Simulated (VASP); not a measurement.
```
PtTe2
1.0
    2.02346    -3.50473     0.00000
    2.02346     3.50473     0.00000
    0.00000     0.00000     5.11519
Te Pt
2 1
Direct
  0.33333   0.66667   0.26283
  0.66667   0.33333   0.73717
  0.00357   0.99643   0.00000
```

These are PBEsol GGA, VASP's PBE PAW potentials (set 64) (plane waves; VASP) values and carry that method's errors. Run with 480 eV cut-off, 8×8×6 Γ-centred mesh, first-order Methfessel-Paxton smearing of 0.10 eV, potentials Te Pt.

**Question.** Give the force on each atom (eV/Å).

**Answer.** 
```json
[
 {"atom": "Te1", "Fx": "0.000", "Fy": "-0.151", "Fz": "0.007"},
 {"atom": "Te2", "Fx": "0.000", "Fy": "-0.144", "Fz": "-0.007"},
 {"atom": "Pt3", "Fx": "0.000", "Fy": "0.296", "Fz": "0.000"}
]
```

**Question.** Give the stress tensor in GPa (positive for a compressed cell).

**Answer.** 
```
-0.07   0.00   0.00
 0.00  -0.05  -0.02
 0.00  -0.02  -0.06
```
The pressure is its mean diagonal, -0.06 GPa.

The compound is PtTe2 in the 1T layered structure. This cell was strained or had an atom moved on purpose.
